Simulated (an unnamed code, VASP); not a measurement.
# Ta2NF2: VASP beside the unnamed code, part 2 of 2

One calculation is typed for both programs; each brings its own data sets. How far apart do they land? The cell is taken from a series of runs on this material, whose earlier steps may have relaxed, scaled, displaced or heated it; both programs get it as it stands.

VASP 6.6.1 and the unnamed code.

So far: The starting structure; the unnamed code: zone-centre phonons, PBEsol; VASP: zone-centre phonons, PBEsol.

## Step 3: VASP: zone-centre phonons, PBEsol (continued)

Level of this step: PBEsol; plane waves and PAW (N, Ta_pv, F) (VASP).

Numbers of over 12 decimals in the logs are rounded to 6 here.

From OUTCAR (step 3):

```text
ion  position               nearest neighbor table
   1  0.000  0.000  0.301-   3 2.12   2 2.12   3 2.12   2 2.12   3 2.12   2 2.12
   2  0.333  0.667  0.331-   1 2.12   1 2.12   1 2.12   4 2.29   4 2.29   4 2.29   3 2.73   3 2.73
                             3 2.73
   3  0.667  0.333  0.271-   1 2.12   1 2.12   1 2.12   5 2.29   5 2.29   5 2.29   2 2.73   2 2.73
                             2 2.73
   4  0.667  0.333  0.371-   2 2.29   2 2.29   2 2.29
   5  0.333  0.667  0.232-   3 2.29   3 2.29   3 2.29

  LATTYP: Found a hexagonal cell.
 ALAT       =     3.2550074214
 C/A-ratio  =    10.1996695251

 Subroutine GETGRP returns: Found 12 space group operations
 (whereof  6 operations were pure point group operations)

The static configuration has the point symmetry C_3v.
 The point group associated with its full space group is D_3d.

 Found     19 irreducible k-points:

   k-points           NKPTS =     19   k-points in BZ     NKDIM =     19   number of bands    NBANDS=     26

   dimension x,y,z NGX =    28 NGY =   28 NGZ =  270
   dimension x,y,z NGXF=    56 NGYF=   56 NGZF=  540

   ENCUT  =  600.0 eV  44.10 Ry    6.64 a.u.   6.50  6.50 66.31*2*pi/ulx,y,z

   NELECT =      41.0000    total number of electrons

 k-points in reciprocal lattice and weights: Automatic mesh
   0.00000000  0.00000000  0.00000000       0.007
   0.08333333  0.00000000  0.00000000       0.042
   0.16666667  0.00000000  0.00000000       0.042
   0.25000000  0.00000000  0.00000000       0.042
   0.33333333  0.00000000  0.00000000       0.042
   0.41666667 -0.00000000  0.00000000       0.042
   0.50000000  0.00000000  0.00000000       0.021
   0.08333333  0.08333333  0.00000000       0.042
   0.16666667  0.08333333  0.00000000       0.083
[...]
0.33333333  0.25000000  0.00000000       0.083
   0.33333333  0.33333333  0.00000000       0.014

 average (electrostatic) potential at core
       1 -72.9314       2 -45.3341       3 -45.3341       4 -83.9649       5 -83.9649

  Total        0.2148721      0.2148721      0.0847919      0.0000000      0.0000000      0.0000000
  in kB        1.1301026      1.1301026      0.4459562      0.0000000      0.0000000      0.0000000
  external PRESSURE =       0.9020538 kB  Pullay stress =       0.0000000 kB

  energy-cutoff  :      600.00
  volume of cell :      304.63
      direct lattice vectors                 reciprocal lattice vectors
     3.255007421  0.000000000  0.000000000     0.307218962  0.177372950  0.000000000
    -1.627503711  2.818919116  0.000000000     0.000000000  0.354745900  0.000000000
     0.000000000  0.000000000 33.200000000     0.000000000  0.000000000  0.030120482

 POSITION                                       TOTAL-FORCE (eV/Angst)
 -----------------------------------------------------------------------------------
      0.00000      0.00000     10.00000         0.000000      0.000000      0.000000
     -0.00000      1.87928     10.99182         0.000000      0.000000      0.059851
      1.62750      0.93964      9.00818        -0.000000     -0.000000     -0.059851
      1.62750      0.93964     12.30835        -0.000000      0.000000      0.022263
     -0.00000      1.87928      7.69165         0.000000     -0.000000     -0.022263
 -----------------------------------------------------------------------------------
    total drift:                               -0.000000     -0.000000     -0.000055

 Eigenvectors and eigenvalues of the dynamical matrix
 ----------------------------------------------------

   1 f  =   19.545077 THz   122.805342 2PiTHz  651.953602 cm-1    80.831908 meV
             X         Y         Z           dx          dy          dz
      0.000000  0.000000 10.000000     0.982531   -0.000001   -0.000000
     -0.000000  1.879279 10.991823    -0.130091    0.000000   -0.000000
      1.627504  0.939640  9.008177    -0.130091    0.000000   -0.000000
      1.627504  0.939640 12.308355    -0.019831    0.000000   -0.000000
     -0.000000  1.879279  7.691645    -0.019831    0.000000   -0.000000

   2 f  =   19.545077 THz   122.805342 2PiTHz  651.953602 cm-1    80.831908 meV
             X         Y         Z           dx          dy          dz
      0.000000  0.000000 10.000000    -0.000001   -0.982531   -0.000000
     -0.000000  1.879279 10.991823     0.000000    0.130091   -0.000000
      1.627504  0.939640  9.008177     0.000000    0.130091   -0.000000
      1.627504  0.939640 12.308355     0.000000    0.019831   -0.000000
     -0.000000  1.879279  7.691645     0.000000    0.019831   -0.000000

   3 f  =   13.233375 THz    83.147750 2PiTHz  441.417890 cm-1    54.728819 meV
             X         Y         Z           dx          dy          dz
      0.000000  0.000000 10.000000     0.000000    0.000000   -0.912862
     -0.000000  1.879279 10.991823     0.000000    0.000000    0.034093
      1.627504  0.939640  9.008177    -0.000000   -0.000000    0.034093
      1.627504  0.939640 12.308355    -0.000000   -0.000000    0.286669
     -0.000000  1.879279  7.691645     0.000000    0.000000    0.286669

   4 f  =   11.236881 THz    70.603403 2PiTHz  374.821990 cm-1    46.471983 meV
             X         Y         Z           dx          dy          dz
      0.000000  0.000000 10.000000     0.000000   -0.000000   -0.000000
     -0.000000  1.879279 10.991823     0.000000    0.000000   -0.320183
      1.627504  0.939640  9.008177    -0.000000   -0.000000    0.320183
      1.627504  0.939640 12.308355    -0.000000   -0.000000    0.630462
     -0.000000  1.879279  7.691645     0.000000    0.000000   -0.630462

   5 f  =   10.756463 THz    67.584849 2PiTHz  358.796975 cm-1    44.485135 meV
             X         Y         Z           dx          dy          dz
      0.000000  0.000000 10.000000     0.000000   -0.000000    0.364489
     -0.000000  1.879279 10.991823    -0.000000    0.000000   -0.248278
      1.627504  0.939640  9.008177     0.000000   -0.000000   -0.248278
      1.627504  0.939640 12.308355     0.000000   -0.000000    0.609862
     -0.000000  1.879279  7.691645    -0.000000   -0.000000    0.609862

   6 f  =    7.072874 THz    44.440175 2PiTHz  235.925665 cm-1    29.251041 meV
             X         Y         Z           dx          dy          dz
      0.000000  0.000000 10.000000     0.000000    0.000000    0.000000
     -0.000000  1.879279 10.991823     0.000000   -0.000000   -0.630462
      1.627504  0.939640  9.008177    -0.000000    0.000000    0.630462
      1.627504  0.939640 12.308355    -0.000000    0.000000   -0.320183
     -0.000000  1.879279  7.691645     0.000000   -0.000000    0.320183

   7 f  =    6.477918 THz    40.701959 2PiTHz  216.080082 cm-1    26.790504 meV
             X         Y         Z           dx          dy          dz
      0.000000  0.000000 10.000000    -0.000000    0.000000    0.000000
     -0.000000  1.879279 10.991823     0.348262   -0.000004    0.000000
      1.627504  0.939640  9.008177    -0.348262    0.000004    0.000000
      1.627504  0.939640 12.308355    -0.615397    0.000007    0.000000
     -0.000000  1.879279  7.691645     0.615397   -0.000007    0.000000

   8 f  =    6.477918 THz    40.701959 2PiTHz  216.080082 cm-1    26.790504 meV
             X         Y         Z           dx          dy          dz
      0.000000  0.000000 10.000000    -0.000000    0.000000    0.000000
     -0.000000  1.879279 10.991823     0.000004    0.348262   -0.000000
      1.627504  0.939640  9.008177    -0.000004   -0.348262    0.000000
      1.627504  0.939640 12.308355    -0.000007   -0.615397   -0.000000
     -0.000000  1.879279  7.691645     0.000007    0.615397    0.000000

   9 f  =    5.883620 THz    36.967873 2PiTHz  196.256430 cm-1    24.332685 meV
             X         Y         Z           dx          dy          dz
      0.000000  0.000000 10.000000    -0.029754    0.000000    0.000000
     -0.000000  1.879279 10.991823    -0.215001    0.000002    0.000000
      1.627504  0.939640  9.008177    -0.215001    0.000002    0.000000
      1.627504  0.939640 12.308355     0.673299   -0.000006    0.000000
     -0.000000  1.879279  7.691645     0.673299   -0.000006    0.000000

  10 f  =    5.883620 THz    36.967873 2PiTHz  196.256430 cm-1    24.332685 meV
             X         Y         Z           dx          dy          dz
      0.000000  0.000000 10.000000    -0.000000   -0.029754    0.000000
     -0.000000  1.879279 10.991823    -0.000002   -0.215001   -0.000000
      1.627504  0.939640  9.008177    -0.000002   -0.215001   -0.000000
      1.627504  0.939640 12.308355     0.000006    0.673299    0.000000
     -0.000000  1.879279  7.691645     0.000006    0.673299    0.000000

  11 f  =    3.698665 THz    23.239397 2PiTHz  123.374180 cm-1    15.296442 meV
             X         Y         Z           dx          dy          dz
      0.000000  0.000000 10.000000     0.000000    0.000000   -0.000000
     -0.000000  1.879279 10.991823     0.615397    0.000001   -0.000000
      1.627504  0.939640  9.008177    -0.615397   -0.000001   -0.000000
      1.627504  0.939640 12.308355     0.348262    0.000001   -0.000000
     -0.000000  1.879279  7.691645    -0.348262   -0.000001   -0.000000

  12 f  =    3.698665 THz    23.239397 2PiTHz  123.374180 cm-1    15.296442 meV
             X         Y         Z           dx          dy          dz
      0.000000  0.000000 10.000000    -0.000000    0.000000    0.000000
     -0.000000  1.879279 10.991823     0.000001   -0.615397    0.000000
      1.627504  0.939640  9.008177    -0.000001    0.615397    0.000000
      1.627504  0.939640 12.308355     0.000001   -0.348262   -0.000000
     -0.000000  1.879279  7.691645    -0.000001    0.348262    0.000000

  13 f/i=    0.000483 THz     0.003037 2PiTHz    0.016124 cm-1     0.001999 meV
             X         Y         Z           dx          dy          dz
      0.000000  0.000000 10.000000     0.000000    0.000000    0.183931
     -0.000000  1.879279 10.991823     0.000000    0.000000    0.661208
      1.627504  0.939640  9.008177     0.000000    0.000000    0.661208
      1.627504  0.939640 12.308355     0.000000    0.000000    0.214217
     -0.000000  1.879279  7.691645     0.000000    0.000000    0.214217

  14 f/i=    0.008358 THz     0.052512 2PiTHz    0.278780 cm-1     0.034564 meV
             X         Y         Z           dx          dy          dz
      0.000000  0.000000 10.000000    -0.178635   -0.042871    0.000000
     -0.000000  1.879279 10.991823    -0.642698   -0.154242    0.000000
      1.627504  0.939640  9.008177    -0.642698   -0.154242    0.000000
      1.627504  0.939640 12.308355    -0.209176   -0.050200    0.000000
     -0.000000  1.879279  7.691645    -0.209176   -0.050200    0.000000

  15 f/i=    0.008358 THz     0.052512 2PiTHz    0.278780 cm-1     0.034564 meV
             X         Y         Z           dx          dy          dz
      0.000000  0.000000 10.000000    -0.042871    0.178635   -0.000000
     -0.000000  1.879279 10.991823    -0.154242    0.642698   -0.000000
      1.627504  0.939640  9.008177    -0.154242    0.642698   -0.000000
      1.627504  0.939640 12.308355    -0.050200    0.209176   -0.000000
     -0.000000  1.879279  7.691645    -0.050200    0.209176   -0.000000

 ELASTIC MODULI CONTR FROM IONIC RELAXATION (kBar)
 Direction    XX          YY          ZZ          XY          YZ          ZX
 --------------------------------------------------------------------------------
 XX        -245.7463    -70.9275   -314.2392     -0.0000    106.8934      0.0000
 YY         -70.9275   -245.7463   -314.2392     -0.0000   -106.8934      0.0000
 ZZ        -314.2392   -314.2392   -628.6855     -0.0000      0.0000      0.0000
 XY          -0.0000     -0.0000     -0.0000    -87.4094      0.0000    126.7763
 YZ         106.8934   -106.8934      0.0000      0.0000   -146.9077     -0.0000
 ZX           0.0000      0.0000      0.0000    126.7763     -0.0000   -196.4109
 --------------------------------------------------------------------------------
```

## Step 4: Comparison

Known differences besides the potentials themselves: the unnamed code cuts the interaction across the vacuum, VASP repeats the sheet without a dipole correction; the data sets hold 45 valence electrons in the unnamed code (on its default PAW (the set named soft_2) files) and 41 in VASP; the cutoff is 420 eV in the unnamed code and 600 eV in VASP; the unnamed code makes its cores anew for this functional, VASP keeps those of its PBE data sets. Total energies have different zeros and are not compared.

Compared:

| quantity | unnamed code | VASP | difference |
| --- | --- | --- | --- |
| optical mode 1 to 2 (cm⁻¹) | 122.4 | 123.4 | -0.77 % |
| optical mode 3 to 4 (cm⁻¹) | 192.9 | 196.3 | -1.71 % |
| optical mode 5 to 6 (cm⁻¹) | 212.2 | 216.1 | -1.81 % |
| optical mode 7 (cm⁻¹) | 235.1 | 235.9 | -0.37 % |
| optical mode 8 (cm⁻¹) | 350.8 | 358.8 | -2.22 % |
| optical mode 9 (cm⁻¹) | 373.7 | 374.8 | -0.29 % |
| optical mode 10 (cm⁻¹) | 437.3 | 441.4 | -0.93 % |
| optical mode 11 to 12 (cm⁻¹) | 648.4 | 652.0 | -0.54 % |

Modes are paired by rising frequency, not by their patterns, so a pair may set unlike modes beside each other; they are those without the splitting of longitudinal modes. Where the cell holds vacuum, a pressure given here is an average over it and none of the material.

## Step 5: What came out

```json
{
 "r.m.s. difference of the optical zone-centre modes, each program's sorted by frequency (zone-centre phonons, PBEsol)": "3.7 cm⁻¹",
 "difference in optical mode 8 (zone-centre phonons, PBEsol)": "-2.2 %"
}
```

What this shows: The r.m.s. difference of the optical zone-centre modes, each program's sorted by frequency is 3.7 cm⁻¹ (zone-centre phonons, PBEsol). The data sets hold unlike numbers of valence electrons (45 in the unnamed code and 41 in VASP), so part of the differences may come from the potentials. Among the rows given in per cent, the largest difference of the zone-centre phonons, PBEsol pair is in optical mode 8, -2.2 %. How closely two codes agree says nothing of how well the functional describes the real material.

Measured cost of the runs behind these results (DFPT phonons, PBEsol, Ta2NF2, 5 atoms, k-mesh 12×12×1), on shared hosts:

| program | cutoff | hardware | wall time |
| --- | --- | --- | --- |
| VASP | 600 eV | 2 MPI ranks of Intel Xeon Platinum 8259CL at 2.50GHz (Skylake/Cascade Lake) | not given |
| unnamed code | 420 eV | 8 threads of Arm Neoverse V2 | 66 s |

[Lines on the potential files, build, host, timing and source positions are cut from VASP's logs without a mark.]

[Logs are printed without paths, hosts, clocks, repeated set-up lines and the standing remarks that a program may print on its own settings, such as how far it seeks lower states.]

[Hosts, paths, dates, database ids (printed as entryN), source tags and the programs' standing remarks are cut or masked in the printed files.]

[VASP runs that did not converge can be left out without a line of their own.]
